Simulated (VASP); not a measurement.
# GaF (F-43m) in VASP: notebook

One crystal, GaF, is run at these levels: AM05, HF; tasks: relaxation of cell and atoms.

Program: VASP 6.6.1. These are calculated values, not measurements. Logs are shortened: lines on timing, memory, paths and dates and some standing lists are left out, and cuts for length are marked.

## 1. The crystal as given

Symmetry: F-43m, No. 216, cubic system. The conventional cell has a = 5.154 Å, b = 5.154 Å, c = 5.154 Å, α = 90.00°, β = 90.00°, γ = 90.00°. Ga (site symmetry -43m) has 4 F at 2.23 Å as nearest neighbours. Around F (site symmetry -43m) lie 4 Ga at 2.23 Å.

The cell was built by a generator and needn't be a form met in nature.

## 2. Relaxation of cell and atoms, AM05

INCAR

```
PREC = Accurate
ENCUT = 600
EDIFF = 1E-7
ISMEAR = -1
SIGMA = 0.05
LREAL = False
LASPH = True
NELM = 60
ALGO = Normal
ISIF = 3
LWAVE = False
LCHARG = False
GGA = AM
IBRION = 2
NSW = 60
EDIFFG = -0.01
```

KPOINTS

```
Automatic mesh
0
Gamma
  9 9 9
```

POSCAR

```
GaF
1.0
    0.0000000000      2.5769602800      2.5769602800
    2.5769602800      0.0000000000      2.5769602800
    2.5769602800      2.5769602800      0.0000000000
Ga F
1 1
Direct
    0.2500000000      0.2500000000      0.2500000000
    0.0000000000      0.0000000000      0.0000000000
```

Potentials or basis: VASP PAW PBE potentials, release 64 (Ga_d, F).

The run is started by

```
> cat potpaw_PBE.64/Ga_d/POTCAR potpaw_PBE.64/F/POTCAR > POTCAR
> mpirun -np 1 vasp_std > vasp.out
```

OUTCAR:

```text
PREC = Accurate
   ENCUT = 600
   EDIFF = 1E-7
   ISMEAR = -1
   LREAL = False
   LASPH = True
   NELM = 60
   ISIF = 3
   GGA = AM
   IBRION = 2
   NSW = 60
   EDIFFG = -0.01

 ion  position               nearest neighbor table
   1  0.250  0.250  0.250-   2 2.23   2 2.23   2 2.23   2 2.23
   2  0.000  0.000  0.000-   1 2.23   1 2.23   1 2.23   1 2.23

  LATTYP: Found a face centered cubic cell.
 ALAT       =     5.1539205600

  Lattice vectors:

 A1 = (   0.0000000000,   2.5769602800,   2.5769602800)
 A2 = (   2.5769602800,   0.0000000000,   2.5769602800)
 A3 = (   2.5769602800,   2.5769602800,   0.0000000000)

Analysis of symmetry for initial positions (statically):
=====================================================================
 Subroutine PRICEL returns:
 Original cell was already a primitive cell.

 Routine SETGRP: Setting up the symmetry group for a
 face centered cubic supercell.

 Subroutine GETGRP returns: Found 24 space group operations
 (whereof 24 operations were pure point group operations)
 out of a pool of 48 trial point group operations.

The static configuration has the point symmetry T_d .

Analysis of symmetry for dynamics (positions and initial velocities):
=====================================================================
 Subroutine PRICEL returns:
 Original cell was already a primitive cell.

 Routine SETGRP: Setting up the symmetry group for a
 face centered cubic supercell.

 Subroutine GETGRP returns: Found 24 space group operations
 (whereof 24 operations were pure point group operations)
 out of a pool of 48 trial point group operations.

The dynamic configuration has the point symmetry T_d .

 Subroutine INISYM returns: Found 24 space group operations
 (whereof 24 operations are pure point group operations),
 and found     1 'primitive' translations

----------------------------------------------------------------------------------------

                                     Primitive cell

  volume of cell :      34.2258

  direct lattice vectors                    reciprocal lattice vectors
     0.000000000  2.576960280  2.576960280    -0.194027050  0.194027050  0.194027050
     2.576960280  0.000000000  2.576960280     0.194027050 -0.194027050  0.194027050
     2.576960280  2.576960280  0.000000000     0.194027050  0.194027050 -0.194027050

  length of vectors
     3.644372178  3.644372178  3.644372178     0.336064708  0.336064708  0.336064708

  position of ions in fractional coordinates (direct lattice)
     0.250000000  0.250000000  0.250000000
     0.000000000  0.000000000  0.000000000

  ion indices of the primitive-cell ions
   primitive index   ion index
                 1           1
                 2           2

----------------------------------------------------------------------------------------

 KPOINTS: Automatic mesh

Automatic generation of k-mesh.
 Grid dimensions read from file:
 generate k-points for:    9    9    9

 Generating k-lattice:

  Cartesian coordinates                     Fractional coordinates (reciprocal lattice)
    -0.021558561  0.021558561  0.021558561     0.111111111  0.000000000  0.000000000
     0.021558561 -0.021558561  0.021558561     0.000000000  0.111111111  0.000000000
     0.021558561  0.021558561 -0.021558561     0.000000000  0.000000000  0.111111111

  Length of vectors
     0.037340523  0.037340523  0.037340523

  Shift w.r.t. Gamma in fractional coordinates (k-lattice)
     0.000000000  0.000000000  0.000000000

 Subroutine IBZKPT returns following result:
 ===========================================

 Found     35 irreducible k-points:

 Following reciprocal coordinates:
            Coordinates               Weight
  0.000000  0.000000  0.000000      1.000000
  0.111111  0.000000  0.000000      8.000000
  0.222222  0.000000  0.000000      8.000000
  0.333333  0.000000  0.000000      8.000000
  0.444444  0.000000  0.000000      8.000000
  0.111111  0.111111  0.000000      6.000000
[... 16 lines left out ...]
 -0.333333  0.333333  0.000000     12.000000
  0.444444  0.444444  0.000000      6.000000
 [... further k-points ...]
   k-points           NKPTS =     35   k-points in BZ     NKDIM =     35   number of bands    NBANDS=     14
   number of dos      NEDOS =    301   number of ions     NIONS =      2
   total plane-waves  NPLWV =  27000
   dimension x,y,z NGX =    30 NGY =   30 NGZ =   30
   dimension x,y,z NGXF=    60 NGYF=   60 NGZF=   60
   ions per type =               1   1
   NGX,Y,Z   is equivalent  to a cutoff of  13.69, 13.69, 13.69 a.u.
   NGXF,Y,Z  is equivalent  to a cutoff of  27.37, 27.37, 27.37 a.u.
 SYSTEM =  unknown system
   PREC   = accura    normal or accurate (medium, high low for compatibility)
   ISTART =      0    job   : 0-new  1-cont  2-samecut
   ICHARG =      2    charge: 1-file 2-atom 10-const
   ISPIN  =      1    spin polarized calculation?
   LNONCOLLINEAR =      F non collinear calculations
   LSORBIT =      F    spin-orbit coupling
   LASPH  =      T    aspherical Exc in radial PAW
   ENCUT  =  600.0 eV  44.10 Ry    6.64 a.u.   7.28  7.28  7.28*2*pi/ulx,y,z
   NELM   =     60;   NELMIN=  2; NELMDL= -5     # of ELM steps
   EDIFF  = 0.1E-06   stopping-criterion for ELM
   LREAL  =      F    real-space projection
   EDIFFG = -.1E-01   stopping-criterion for IOM
   NSW    =     60    number of steps for IOM
   IBRION =      2    ionic relax: 0-MD 1-quasi-New 2-CG
   NFREE  =      1    steps in history (QN), initial steepest desc. (CG)
   ISIF   =      3    stress and relaxation
   ISYM   =      2    0-nonsym 1-usesym 2-fastsym
   POTIM  = 0.5000    time-step for ionic-motion
   TEBEG  =    0.0;   TEEND  =   0.0 temperature during run
   PSTRESS=    0.0 pullay stress
   NELECT =      20.0000    total number of electrons
   NUPDOWN=      -1.0000    fix difference up-down
   EMIN   =  10.00;   EMAX   =-10.00  energy-range for DOS
   EFERMI =   0.00;   METHOD = LEGACY
   ISMEAR =    -1;   SIGMA  =   0.05  broadening in eV -4-tet -1-fermi 0-gaus
   EFERMI_NEDOS =   21; number of points for ismear=-14 and -15
   IALGO  =     38    algorithm
   IMIX   =      4    mixing-type and parameters
     AMIX     =   0.40;   BMIX     =  1.00
     AMIX_MAG =   1.60;   BMIX_MAG =  1.00
  volume/ion in A,a.u.               =      17.11       115.48
  Fermi-wavevector in a.u.,A,eV,Ry     =   1.368675  2.586421 25.487415  1.873272
  Thomas-Fermi vector in A             =   2.494618
   LORBIT       =      0    0 simple, 1 ext, 2 COOP (PROOUT), +10 PAW based schemes
   GGA     = AM    functional components
   LHFCALC =     F    Hartree Fock is set to
   AEXX    =    0.0000 exact exchange contribution
   IVDW    =     0    specifies the selected vdW correction
   LEPSILON=     F    determine dielectric tensor
   LRPA    =     F    only Hartree local field effects (RPA)
 conjugate gradient relaxation of ions
 non-spin polarized calculation
  energy-cutoff  :      600.00
  volume of cell :       34.23
 maximum number of plane-waves:      1158
 NGX is ok and might be reduce to    30
   NGX = 15   NGY = 15   NGZ = 15

--------------------------------------- Ionic step        1  -------------------------------------------

 number of electron      19.9999992 magnetization

 Free energy of the ion-electron system (eV)
  ---------------------------------------------------
  ext. energy  EPLUGINS =         0.00000000
  ---------------------------------------------------
  free energy    TOTEN  =        -7.21776213 eV

  energy without entropy =       -7.21775939  energy(sigma->0) =       -7.21776076

------------------------ aborting loop because EDIFF is reached ----------------------------------------

  FORCE on cell =-STRESS in cart. coord.  units (eV):
  Direction    XX          YY          ZZ          XY          YZ          ZX
  --------------------------------------------------------------------------------------
  -------------------------------------------------------------------------------------
  Total        2.5585486      2.5585486      2.5585486      0.0000000      0.0000000      0.0000000
  in kB      119.7708363    119.7708363    119.7708363      0.0000000      0.0000000      0.0000000
  external PRESSURE =     119.7708363 kB  Pullay stress =       0.0000000 kB
[... 93 lines left out ...]
  energy  without entropy=       -7.5137411523  energy(sigma->0) =       -7.51374115

--------------------------------------- Ionic step        4  -------------------------------------------

 number of electron      20.0000023 magnetization

 Free energy of the ion-electron system (eV)
  ---------------------------------------------------
  ext. energy  EPLUGINS =         0.00000000
  ---------------------------------------------------
  free energy    TOTEN  =        -7.51731441 eV

  energy without entropy =       -7.51731441  energy(sigma->0) =       -7.51731441

 E-fermi :   1.4472     XC(G=0):  -8.1841

 val. band max:        0.3287782605   @ k =  -0.4444   0.4444   0.0000
 cond. band min:       2.5894089983   @ k =   0.4444   0.4444   0.0000
 fundamental gap:      2.2606307378
 Fermi energy:         1.4472063543

 k-point     1 :       0.0000    0.0000    0.0000
  band No.  band energies     occupation
      1     -21.6149      2.00000
      2     -13.2312      2.00000
      3     -13.2312      2.00000
      4     -13.2312      2.00000
      5     -13.2032      2.00000
      6     -13.2032      2.00000
      7      -3.7621      2.00000
      8      -3.2377      2.00000
      9      -3.2377      2.00000
     10      -3.2377      2.00000
     11       6.8851      0.00000
     12       6.8851      0.00000
     13       6.8851      0.00000
     14      10.5360      0.00000
[... 375 lines left out ...]
 k-point    24 :       0.4444    0.4444    0.0000
  band No.  band energies     occupation
      1     -21.5480      2.00000
      2     -13.2199      2.00000
      3     -13.1968      2.00000
      4     -13.1968      2.00000
      5     -13.1932      2.00000
      6     -13.1854      2.00000
      7      -5.0816      2.00000
      8      -3.6649      2.00000
      9      -3.6649      2.00000
     10       0.1876      2.00000
     11       2.5894      0.00000
     12       6.4860      0.00000
     13       6.4860      0.00000
     14       7.9919      0.00000

 [... further k-points ...]

------------------------ aborting loop because EDIFF is reached ----------------------------------------

  FORCE on cell =-STRESS in cart. coord.  units (eV):
  Direction    XX          YY          ZZ          XY          YZ          ZX
  --------------------------------------------------------------------------------------
  -------------------------------------------------------------------------------------
  Total       -0.0153040     -0.0153040     -0.0153040      0.0000000      0.0000000      0.0000000
  in kB       -0.5562865     -0.5562865     -0.5562865      0.0000000      0.0000000      0.0000000
  external PRESSURE =      -0.5562865 kB  Pullay stress =       0.0000000 kB
[... 17 lines left out ...]
  FREE ENERGIE OF THE ION-ELECTRON SYSTEM (eV)
  ---------------------------------------------------
  free  energy   TOTEN  =        -7.5173144116 eV

  energy  without entropy=       -7.5173144115  energy(sigma->0) =       -7.51731441

 reached required accuracy - stopping structural energy minimisation
```

Run time: 2.6 min. Hardware: 1 thread of Intel Xeon Platinum 8175M at 2.50GHz (Skylake/Cascade Lake), shared host; peak memory 0.18 GiB.

What came out:

```
Free energy                            : -7.5173 eV
Relaxed volume                         : 22.04 Å³/atom
Relaxed cell                           : a = 3.965 Å, b = 3.965 Å, c = 3.965 Å, α = 60.00°, β = 60.00°, γ = 60.00°
Space group after relaxing (to 0.05 Å) : F-43m (No. 216)
Energy gained by relaxing              : 149.8 meV/atom
Ionic steps                            : 4
Pressure after relaxing                : -0.1 GPa
Band gap on the k mesh                 : 2.26 eV, indirect (least direct gap 2.27 eV)
```

Step by step:
```
step  energy change (eV)  largest force (eV/Å)  pressure (GPa)  volume (Å³)
   1              0.0000                0.0000           11.98        34.23
   2             -0.2773                0.0000            2.43        40.96
   3             -0.2960                0.0000           -0.86        45.34
   4             -0.2996                0.0000           -0.06        44.08
```

Final structure:
```cif
data_structure
_symmetry_space_group_name_H-M 'P 1'
_symmetry_Int_Tables_number 1
_cell_length_a 3.9650
_cell_length_b 3.9650
_cell_length_c 3.9650
_cell_angle_alpha 60.000
_cell_angle_beta 60.000
_cell_angle_gamma 60.000
_cell_volume 44.08
loop_
_atom_site_label
_atom_site_type_symbol
_atom_site_fract_x
_atom_site_fract_y
_atom_site_fract_z
_atom_site_occupancy
Ga1 Ga 0.25000 0.25000 0.25000 1
F1 F 0.00000 0.00000 0.00000 1
```

Caveat: the volume moved by over 15 % at a fixed basis, so the end points are rough; the PAW data sets were made with another functional, which shifts forces and pressure a little; an odd mesh through Γ misses points on the zone boundary, where band edges often lie. A hybrid or GW would open this gap; AM05 tends to underestimate it.

## 3. Relaxation of cell and atoms, HF

POSCAR is that of step 2.

INCAR.step1

```
ALGO = Normal
EDIFF = 1E-5
ENCUT = 600
GGA = PE
ISMEAR = -1
LASPH = T
LCHARG = F
LREAL = F
LWAVE = T
NELM = 60
PREC = Accurate
SIGMA = 0.05
```

INCAR.step2

```
AEXX = 1.0
AGGAC = 0.0
ALDAC = 0.0
ALGO = Normal
EDIFF = 1E-7
EDIFFG = -0.01
ENCUT = 600
GGA = PE
HFRCUT = -1
IBRION = 2
ISIF = 3
ISMEAR = -1
ISTART = 1
LASPH = T
LCHARG = F
LHFCALC = T
LREAL = F
LWAVE = F
NELM = 60
NSW = 60
PREC = Accurate
PRECFOCK = Fast
SIGMA = 0.05
```

KPOINTS

```
k-points
0
Gamma
  5 5 5
```

Potentials or basis: VASP PAW PBE potentials, release 64 (Ga_d, F).

The run is started by

```
> cat potpaw_PBE.64/Ga_d/POTCAR potpaw_PBE.64/F/POTCAR > POTCAR
> cp INCAR.step1 INCAR
> mpirun -np 1 vasp_std > vasp.out
> cp INCAR.step2 INCAR
> mpirun -np 1 vasp_std > vasp.out
```

It took 45 min on 1 thread of AMD EPYC 7R13 (Zen 3), shared host; peak memory 0.15 GiB.

The run converged. Its results:

```yaml
Free_energy: -16.7981 eV
Relaxed_volume: 25.82 Å³/atom
Relaxed_cell: a = 4.180 Å, b = 4.180 Å, c = 4.180 Å, α = 60.00°, β = 60.00°, γ = 60.00°
Space_group_after_relaxing_to_0.05_Å: F-43m (No. 216)
Energy_gained_by_relaxing: 437.9 meV/atom
Ionic_steps: 4
Pressure_after_relaxing: 0.0 GPa
Band_gap_on_the_k_mesh: 9.60 eV, indirect (least direct gap 9.68 eV)
```

The path:
```
step  energy change (eV)  largest force (eV/Å)  pressure (GPa)  volume (Å³)
   1              0.0000                0.0000           22.13        34.23
   2             -0.8399                0.0000            2.75        47.32
   3             -0.8728                0.0000            0.72        50.39
   4             -0.8758                0.0000            0.03        51.63
```

Final structure:
```
CELL_PARAMETERS angstrom
0.00000 2.95548 2.95548
2.95548 0.00000 2.95548
2.95548 2.95548 0.00000
ATOMIC_POSITIONS crystal
Ga 0.25000 0.25000 0.25000
F 0.00000 0.00000 0.00000
```

Levels at points of the mesh, in eV from the valence-band top:
```csv
k point,band 8,band 9,band 10,band 11,band 12,band 13
"(0.00, 0.00, 0.00)",-6.22,-6.22,-3.98,14.45,14.45,14.45
```

Caveat: the k mesh is coarse (spacing up to 0.42 Å⁻¹), so the values aren't converged, least of all with exact exchange; the volume moved by over 15 % at a fixed basis, so the end points are rough; the PAW data sets were made with another functional, which shifts forces and pressure a little; an odd mesh through Γ misses points on the zone boundary, where band edges often lie.

## 4. The reference run

An earlier run on the cell as given: functional PBE; potentials or basis VASP PAW PBE potentials, release 64 (Ga_d, F); cutoff 520 eV; k mesh 9 × 9 × 9; occupations fermi-dirac, width 0.05 eV; no spin polarisation.

- Pressure: 14.5 GPa
- Band gap on the k mesh: 1.01 eV, direct

## 5. Overview

| task | level | cell | k mesh | cutoff (eV) | grid for exact exchange (PRECFOCK) | exchange at q = 0 | mesh quality | gap on the mesh (eV) | pressure (GPa) | relaxed volume (Å³/atom) |
| --- | --- | --- | --- | --- | --- | --- | --- | --- | --- | --- |
| relaxation of cell and atoms | AM05 | relaxed | 9 × 9 × 9 | 600 | - | - | not flagged | 2.26 | -0.1 | 22.04 |
| relaxation of cell and atoms | HF | relaxed | 5 × 5 × 5 | 600 | Fast | truncated | coarse | 9.60 | 0.0 | 25.82 |
| single point | PBE | as given | 9 × 9 × 9 | 520 | - | - | not flagged | 1.01 | 14.5 | - |

Alike in all rows: potentials or basis VASP PAW PBE potentials, release 64 (Ga_d, F); no spin polarisation; smearing fermi-dirac 0.05 eV.

Caveats: some runs use coarse meshes; an odd mesh through Γ misses points on the zone boundary, where band edges often lie; the volume moved by over 15 % at a fixed basis, so the end points are rough (some runs); the PAW data sets were made with another functional, which shifts forces and pressure a little (some runs).

Absolute energies hang on the potentials; compare differences alone.
